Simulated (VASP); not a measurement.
Crystal: Si2B2Te.

```xyz
5
Lattice="-2.0018 2.0018 4.8448 2.0018 -2.0018 4.8448 2.0018 2.0018 -4.8448" Properties=species:S:1:pos:R:3 pbc="T T T"
Si    0.0000    0.0000    3.7208
Si    0.0000    0.0000    5.9688
B     0.0000    2.0018    2.4224
B     2.0018    0.0000    2.4224
Te    0.0000    0.0000    0.0000
```

The cell was built by a generator and needn't be a form met in nature.

The cell isn't the ideal one: species swapped into the ErSi2Pd2 type (I4/mmm, No. 139).

```yaml
Program: VASP 6.6.1
Task: relaxation of cell and atoms
Functional: PBE
Potentials_or_basis: VASP PAW PBE potentials, release 64 (Si, B, Te)
Cutoff: 600 eV
k_mesh: 6 × 6 × 6
Occupations: gaussian, width 0.1 eV
Spin: no spin polarisation
```

At the start: pressure -7.0 GPa; volume 15.53 Å³/atom.

Q: How do energy, volume and symmetry change on relaxing?

A: Over 11 steps the energy falls by 151.6 meV/atom and the volume is 14.13 Å³/atom (-9.0 %); space group I4/mmm (No. 139, to 0.05 Å).

Step by step:
```
step  energy change (eV)  largest force (eV/Å)  pressure (GPa)  volume (Å³)
   1              0.0000                3.1714           -7.05        77.66
   2             -0.7131                0.4520           -0.04        70.22
   3             -0.7196                0.2434            1.41        69.40
   4             -0.7388                0.1548           -0.08        70.50
   5             -0.7430                0.0809           -1.18        71.36
   6             -0.7518                0.0595           -0.14        70.72
   7             -0.7533                0.1727            0.62        70.24
   8             -0.7534                0.1399            0.40        70.37
   9             -0.7567                0.1198            0.16        70.44
  10             -0.7568                0.1239            0.18        70.43
  11             -0.7580                0.0327           -0.20        70.64
```

Final structure:
```yaml
crystal:
  lattice:
    - [-1.96018, 1.96018, 4.59622]
    - [1.96018, -1.96018, 4.59622]
    - [1.96018, 1.96018, -4.59622]
  atoms:
    - { symbol: Si, position: [0.36203, 0.36203, 0.00000] }
    - { symbol: Si, position: [0.63797, 0.63797, 0.00000] }
    - { symbol: B, position: [0.75000, 0.25000, 0.50000] }
    - { symbol: B, position: [0.25000, 0.75000, 0.50000] }
    - { symbol: Te, position: [0.00000, 0.00000, 0.00000] }
```

Caveat: the k mesh is coarse (spacing up to 0.37 Å⁻¹), so the values aren't converged.

Run time: the PBE cell relaxation behind this (5 atoms in its input) took 2.4 min (wall time) on one MPI rank of Intel Xeon 6975P-C (Granite Rapids). Launch command: `mpirun -np 1 vasp_std > vasp.out`. The host was shared with other jobs, which can slow a run.
